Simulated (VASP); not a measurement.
## SnS monolayer and its bilayer

What are the lattice, gap and band positions of SnS monolayer, and what does a second sheet change?

Program: VASP 6.6.1. Level of theory: optB86b-vdW; plane waves and PAW (Sn, S), in the first sound run; inputs show where later runs differ. Results are calculated unless marked as measured.

## Step 1: The structure

The cell holds 4 atoms: 2 Sn and 2 S. Cell: a = 4.300 Å, b = 4.060 Å, c = 22.000 Å, α = 90.0°, β = 90.0°, γ = 90.0°. Vacuum lies along c.

## Step 2: Relaxing the monolayer

The sheet's cell relaxes in its plane with the atoms, while the vacuum is kept.

File INCAR:

```
SYSTEM = SnS
PREC = Normal
ENCUT = 350
EDIFF = 1E-06
NELM = 120
ISMEAR = 0
SIGMA = 0.03
LREAL = .FALSE.
ALGO = Normal
GGA = MK
AGGAC = 0
LUSE_VDW = .TRUE.
PARAM1 = 0.1234
PARAM2 = 1
LASPH = .TRUE.
NBANDS = 16
LORBIT = 11
LWAVE = .FALSE.
LCHARG = .FALSE.
KPAR = 4
IBRION = 2
NSW = 50
ISIF = 3
EDIFFG = -0.015
POTIM = 0.4
IDIPOL = 3
LDIPOL = .TRUE.
DIPOL = 0.5 0.5 0.5
LATTICE_CONSTRAINTS = .TRUE. .TRUE. .FALSE.
```

File POSCAR:

```
SnS
1.0
    4.3000000000      0.0000000000      0.0000000000
    0.0000000000      4.0600000000      0.0000000000
    0.0000000000      0.0000000000     22.0000000000
Sn S
2 2
Direct
    0.1200000000      0.0000000000      0.5636363636
    0.6200000000      0.5000000000      0.4363636364
    0.5000000000      0.5000000000      0.5545454545
    0.0000000000      0.0000000000      0.4454545455
```

File KPOINTS:

```
Automatic mesh
0
Gamma
7 8 1
0 0 0
```

PAW data sets: Sn and S (PBE family, release 64).

Started as:

```console
mpirun -np 4 vasp_std
```

Output:

```text
[banner, memory and clock lines left out]
running    4 mpi-ranks, on    1 nodes
 distrk:  each k-point on    1 cores,    4 groups
 distr:  one band on    1 cores,    1 groups

 POSCAR found type information on POSCAR SnS
 POSCAR found :  2 types and       4 ions
|                                                                             |
|               ----> ADVICE to this user running VASP <----                  |
|                                                                             |
|     You have switched on vdW-DFT.                                           |
|     This routine was written and supplied by Jiri Klimes. We recommend      |
|     that you carefully read and cite the following publications:            |
|       J. Klimes, D.R. Bowler, A. Michelides                                 |
|          J. Phys.: Cond Matt. 22 022201 (2010)                              |
|       J. Klimes, D.R. Bowler, A. Michelides                                 |
|          Phys. Rev. B. 83, 195131 (2011)                                    |
|     and references therein.                                                 |
|                                                                             |

|                                                                             |
|               ----> ADVICE to this user running VASP <----                  |
|                                                                             |
|     You enforced a specific xc type in the INCAR file but a different       |
|     [... a line on the potential file left out ...]
|     I HOPE YOU KNOW WHAT YOU ARE DOING!                                     |
|                                                                             |

 LDA part: xc-table for (Slater+PW92), standard interpolation
 POSCAR, INCAR and KPOINTS ok, starting setup
 FFT: planning ... GRIDC
 FFT: planning ... GRID_SOFT
 FFT: planning ... GRID
 WAVECAR not read
 entering main loop
       N       E                     dE             d eps       ncg     rms          rms(c)
DAV:   1     0.131166889455E+03    0.13117E+03   -0.49204E+03   640   0.626E+02
DAV:   2     0.105838560156E+02   -0.12058E+03   -0.11497E+03  1000   0.136E+02
DAV:   3    -0.948868341255E+01   -0.20073E+02   -0.19870E+02   880   0.639E+01
DAV:   4    -0.100860901540E+02   -0.59741E+00   -0.59547E+00   848   0.139E+01
DAV:   5    -0.101006561842E+02   -0.14566E-01   -0.14546E-01   864   0.216E+00    0.828E+00
DAV:   6    -0.931072853024E+01    0.78993E+00   -0.18537E+00   848   0.650E+00    0.562E+00
DAV:   7    -0.929002918520E+01    0.20699E-01   -0.45782E-01   904   0.319E+00    0.192E+00
DAV:   8    -0.927578001853E+01    0.14249E-01   -0.66287E-02   904   0.124E+00    0.268E-01
DAV:   9    -0.927261142915E+01    0.31686E-02   -0.99616E-03   936   0.532E-01    0.104E-01
DAV:  10    -0.927040274893E+01    0.22087E-02   -0.12917E-03   920   0.162E-01    0.541E-02
DAV:  11    -0.926820929471E+01    0.21935E-02   -0.15104E-03   920   0.149E-01    0.382E-02
DAV:  12    -0.926779413606E+01    0.41516E-03   -0.15533E-04   840   0.658E-02    0.185E-02
DAV:  13    -0.926723282971E+01    0.56131E-03   -0.34324E-04   752   0.947E-02    0.198E-02
DAV:  14    -0.926724671126E+01   -0.13882E-04   -0.31545E-05   816   0.408E-02    0.901E-03
DAV:  15    -0.926721464483E+01    0.32066E-04   -0.13367E-04   648   0.724E-02    0.258E-03
DAV:  16    -0.926725519950E+01   -0.40555E-04   -0.24606E-05   840   0.250E-02    0.207E-03
DAV:  17    -0.926733267654E+01   -0.77477E-04   -0.14989E-05   816   0.167E-02    0.165E-03
DAV:  18    -0.926735465098E+01   -0.21974E-04   -0.11569E-06   760   0.544E-03    0.113E-03
DAV:  19    -0.926736180794E+01   -0.71570E-05   -0.10747E-06   664   0.460E-03    0.279E-04
DAV:  20    -0.926736348389E+01   -0.16759E-05   -0.61537E-07   712   0.275E-03    0.408E-04
DAV:  21    -0.926736291483E+01    0.56906E-06   -0.28408E-07   592   0.176E-03
   1 F= -.92673629E+01 E0= -.92673629E+01  d E =-.926736E+01
 curvature:   0.00 expect dE= 0.000E+00 dE for cont linesearch  0.000E+00
 trial: gam= 0.00000 g(F)=  0.726E-01 g(S)=  0.440E-01 ort = 0.000E+00 (trialstep = 0.100E+01)
 search vector abs. value=  0.117E+00
 bond charge predicted
       N       E                     dE             d eps       ncg     rms          rms(c)
DAV:   1    -0.938070404129E+01   -0.11334E+00   -0.34100E+00   776   0.101E+01    0.166E+00
DAV:   2    -0.934291033507E+01    0.37794E-01   -0.30249E-01   824   0.309E+00    0.928E-01
DAV:   3    -0.933746185773E+01    0.54485E-02   -0.21582E-02   920   0.811E-01    0.593E-01
DAV:   4    -0.933456661970E+01    0.28952E-02   -0.36880E-03   816   0.338E-01    0.155E-01
DAV:   5    -0.933410131071E+01    0.46531E-03   -0.11851E-03   832   0.181E-01    0.669E-02
DAV:   6    -0.933411768322E+01   -0.16373E-04   -0.12022E-04   800   0.578E-02    0.431E-02
DAV:   7    -0.933413371920E+01   -0.16036E-04   -0.36329E-05   848   0.357E-02    0.152E-02
DAV:   8    -0.933414578934E+01   -0.12070E-04   -0.71085E-06   888   0.142E-02    0.130E-02
DAV:   9    -0.933414822775E+01   -0.24384E-05   -0.80934E-07   760   0.528E-03    0.605E-03
DAV:  10    -0.933415174881E+01   -0.35211E-05   -0.11423E-06   688   0.539E-03    0.944E-04
DAV:  11    -0.933415237609E+01   -0.62728E-06   -0.17575E-07   768   0.290E-03
   2 F= -.93341524E+01 E0= -.93341524E+01  d E =-.667895E-01
[... from here on, the cycles between the ionic steps are left out ...]
   3 F= -.93364907E+01 E0= -.93364907E+01  d E =-.691278E-01
   4 F= -.93611534E+01 E0= -.93611534E+01  d E =-.246628E-01
   5 F= -.93859923E+01 E0= -.93859923E+01  d E =-.495016E-01
   6 F= -.93861798E+01 E0= -.93861798E+01  d E =-.496892E-01
   7 F= -.93940059E+01 E0= -.93940059E+01  d E =-.782603E-02
   8 F= -.94022692E+01 E0= -.94022692E+01  d E =-.160894E-01
   9 F= -.94074749E+01 E0= -.94074749E+01  d E =-.520569E-02
  10 F= -.94086853E+01 E0= -.94086853E+01  d E =-.641606E-02
  11 F= -.94136994E+01 E0= -.94136994E+01  d E =-.501409E-02
  12 F= -.94151795E+01 E0= -.94151795E+01  d E =-.649422E-02
  13 F= -.94151964E+01 E0= -.94151964E+01  d E =-.651112E-02
  14 F= -.94151961E+01 E0= -.94151961E+01  d E =-.651083E-02
 curvature:  -2.97 expect dE=-0.319E-03 dE for cont linesearch -0.201E-06
 ZBRENT: accuracy reached
 trial: gam= 0.07696 g(F)=  0.462E-04 g(S)=  0.614E-04 ort =-0.265E-04 (trialstep = 0.183E+01)
 search vector abs. value=  0.165E-03
 bond charge predicted
       N       E                     dE             d eps       ncg     rms          rms(c)
DAV:   1    -0.941538451587E+01   -0.18765E-03   -0.19129E-02   672   0.718E-01    0.964E-02
DAV:   2    -0.941530264165E+01    0.81874E-04   -0.14199E-03   808   0.221E-01    0.537E-02
DAV:   3    -0.941528649393E+01    0.16148E-04   -0.66623E-05   840   0.474E-02    0.313E-02
DAV:   4    -0.941528074801E+01    0.57459E-05   -0.11938E-05   744   0.201E-02    0.891E-03
DAV:   5    -0.941528000337E+01    0.74465E-06   -0.39700E-06   840   0.109E-02
  15 F= -.94152800E+01 E0= -.94152800E+01  d E =-.839062E-04
 trial-energy change:   -0.000084  1 .order   -0.000084   -0.000193    0.000026
 step:   1.6126(harm=  1.6126)  dis= 0.00202  next Energy=    -9.415281 (dE=-0.851E-04)
 reached required accuracy - stopping structural energy minimisation
```

Elapsed: 11 min, on 4 MPI ranks of AMD EPYC 7R43, shared host; peak memory 1.9 GiB.

The logs omit lines about the potential files and the build; timing stands in the text.

Parts of OUTCAR (step 2):

```text
ion  position               nearest neighbor table
   1  0.120  0.000  0.564-   3 2.61   3 2.61   4 2.65
   2  0.620  0.500  0.436-   4 2.61   4 2.61   3 2.65
   3  0.500  0.500  0.555-   1 2.61   1 2.61   2 2.65
   4  0.000  0.000  0.445-   2 2.61   2 2.61   1 2.65

  LATTYP: Found a simple orthorhombic cell.
 ALAT       =     4.0600000000
 B/A-ratio  =     1.0591133005
 C/A-ratio  =     5.4187192118

 Subroutine GETGRP returns: Found  4 space group operations
 (whereof  2 operations were pure point group operations)

The static configuration has the point symmetry C_1h.
 The point group associated with its full space group is C_2v.

 Found     20 irreducible k-points:

   k-points           NKPTS =     20   k-points in BZ     NKDIM =     20   number of bands    NBANDS=     16

   dimension x,y,z NGX =    20 NGY =   20 NGZ =  108
   dimension x,y,z NGXF=    40 NGYF=   40 NGZF=  216

   ENCUT  =  350.0 eV  25.72 Ry    5.07 a.u.   6.56  6.19 33.56*2*pi/ulx,y,z

   NELECT =      20.0000    total number of electrons

 k-points in reciprocal lattice and weights: Automatic mesh
   0.00000000  0.00000000  0.00000000       0.018
   0.14285714  0.00000000  0.00000000       0.036
   0.28571429  0.00000000  0.00000000       0.036
   0.42857143  0.00000000  0.00000000       0.036
   0.00000000  0.12500000  0.00000000       0.036
   0.14285714  0.12500000  0.00000000       0.071
   0.28571429  0.12500000  0.00000000       0.071
   0.42857143  0.12500000  0.00000000       0.071
   0.00000000  0.25000000  0.00000000       0.036
[...]
0.28571429  0.50000000  0.00000000       0.036
   0.42857143  0.50000000  0.00000000       0.036

 dipolmoment           0.000000      0.000000     -0.000000 electrons x Angstroem

 average (electrostatic) potential at core
       1 -51.1446       2 -51.1446       3 -93.2414       4 -93.2414

 E-fermi :  -2.2244

 k-point     1 :       0.0000    0.0000    0.0000
  band No.  band energies     occupation
    ...
      6      -5.4910      2.00000
      7      -5.4615      2.00000
      8      -4.0685      2.00000
      9      -4.0451      2.00000
     10      -2.3643      2.00000
     11      -0.9381      0.00000
     12       0.9997      0.00000
     13       1.4218      0.00000
     14       1.9505      0.00000
     15       2.0505      0.00000
    ...

 k-point     2 :       0.1429    0.0000    0.0000
  band No.  band energies     occupation
    ...
      6      -5.3195      2.00000
      7      -5.2192      2.00000
      8      -3.9906      2.00000
      9      -3.5110      2.00000
     10      -2.5402      2.00000
     11      -0.7313      0.00000
     12       0.9474      0.00000
     13       1.3917      0.00000
     14       1.5880      0.00000
     15       1.7725      0.00000
    ...

 k-point     3 :       0.2857    0.0000    0.0000
  band No.  band energies     occupation
    ...
      6      -4.9212      2.00000
      7      -4.6786      2.00000
      8      -3.8511      2.00000
      9      -2.9505      2.00000
     10      -2.6346      2.00000
     11      -0.2364      0.00000
     12      -0.1721      0.00000
     13       0.7823      0.00000
     14       1.1810      0.00000
     15       1.6936      0.00000
    ...

Total vdW correction in eV:      6.1131892

  Total        0.0429884     -0.0122783      0.0040918      0.0000000      0.0000000      0.0000000
  in kB        0.1863363     -0.0532211      0.0177363      0.0000000      0.0000000      0.0000000
  external PRESSURE =       0.0502838 kB  Pullay stress =       0.0000000 kB

  energy-cutoff  :      350.00
  volume of cell :      369.63
      direct lattice vectors                 reciprocal lattice vectors
     4.142131831  0.000000000  0.000000000     0.241421577  0.000000000  0.000000000
     0.000000000  4.056185065  0.000000000     0.000000000  0.246537075  0.000000000
     0.000000000  0.000000000 22.000000000     0.000000000  0.000000000  0.045454545

 POSITION                                       TOTAL-FORCE (eV/Angst)
 -----------------------------------------------------------------------------------
      0.36024      0.00000     12.47448        -0.007253      0.000000      0.007309
      2.43130      2.02809      9.52552        -0.007253      0.000000     -0.007309
      2.20789      2.02809     12.09763         0.007253      0.000000     -0.001189
      0.13682      0.00000      9.90237         0.007253      0.000000      0.001189
 -----------------------------------------------------------------------------------
    total drift:                                0.002066     -0.000000     -0.000003

  FREE ENERGIE OF THE ION-ELECTRON SYSTEM (eV)
  ---------------------------------------------------
  free  energy   TOTEN  =        -9.4152800034 eV

  energy  without entropy=       -9.4152800034  energy(sigma->0) =       -9.41528000

Total vdW correction in eV:      6.1132659

 reached required accuracy - stopping structural energy minimisation

 vacuum level on the upper side and lower side of the slab         1.920         1.920

 total charge
# of ion       s       p       d       tot
------------------------------------------
    1        1.605   1.049   0.138   2.793
    2        1.605   1.049   0.138   2.793
    3        1.353   2.347   0.000   3.700
    4        1.353   2.347   0.000   3.700
--------------------------------------------------
tot          5.916   6.793   0.277  12.986

[... 3 further parts left out ...]
```

The gap is read on the k-mesh alone, so it is an upper bound where the band edges lie off the mesh. The PAW data sets were made with PBE, which is usual practice but a small mismatch for other functionals. The data set Sn keeps the semicore shell frozen, which is cheaper and a little less accurate. The run keeps the 4 symmetry operations of its start, so it cannot find a distortion of lower symmetry.

Relaxation path:

```tsv
step	energy less that of the first step (eV)	largest force (eV/Å)	pressure (GPa)	volume (Å³)
1	0.0000	0.7134	0.36	384.08
2	-0.0668	0.3720	-0.23	395.20
3	-0.0691	0.3177	-0.34	397.76
4	-0.0938	0.2273	-0.22	393.48
5	-0.1186	0.2242	0.08	384.16
6	-0.1188	0.2428	0.11	383.26
7	-0.1266	0.1550	0.04	381.65
8	-0.1349	0.1140	-0.15	376.81
9	-0.1401	0.1078	-0.04	372.32
10	-0.1413	0.1104	0.04	369.14
11	-0.1463	0.0644	0.00	369.73
12	-0.1478	0.0155	-0.03	370.29
13	-0.1478	0.0201	-0.03	370.23
14	-0.1478	0.0179	-0.03	370.25
15	-0.1479	0.0103	0.01	369.63
```

```tsv
cell as run	before	after	change
a (Å)	4.300	4.142	-3.7 %
b (Å)	4.060	4.056	-0.1 %
```

The atoms that moved most (Å, along periodic axes as changes of fractional coordinates times the final cell, across vacuum about the mean position):

```tsv
atom	dx	dy	dz	length
S3	0.137	0.000	-0.102	0.171
S4	0.137	0.000	0.102	0.171
Sn1	-0.137	0.000	0.074	0.156
Sn2	-0.137	0.000	-0.074	0.156
```

The relaxed structure:

```xyz
4
Lattice="4.1421 0.0000 0.0000 0.0000 4.0562 0.0000 0.0000 0.0000 22.0000" Properties=species:S:1:pos:R:3
Sn    0.3602    0.0000   12.4745
Sn    2.4313    2.0281    9.5255
S     2.2079    2.0281   12.0976
S     0.1368    0.0000    9.9024
```

Numbers from this step:

* electronic cycles: 133
* electrons: 20
* free energy (TOTEN): -9.415 eV
* Fermi energy: -2.224 eV
* metallic: no
* dipole moment: 0, 0, 0 e·Å
* gap on the k-mesh: 1.426 eV
* least direct gap on the k-mesh: 1.426 eV

The run ended after 15 ionic steps, 0.148 eV below its first step, once forces and stress met EDIFFG = -0.015.

(Part 1 of 6 ends here.)

[Lines on the potential files, build, host, timing and source positions are cut from VASP's logs without a mark.]

[Logs are printed without paths, hosts, clocks, repeated set-up lines and the standing remarks that a program may print on its own settings, such as how far it seeks lower states.]

[Hosts, paths, dates, database ids (printed as entryN), source tags and the programs' standing remarks are cut or masked in the printed files.]

[Runs that stopped without an error message from VASP are left out.]

[In band tables of VASP the shares of atoms and orbitals are scaled to a sum of 1 inside the atoms' spheres.]
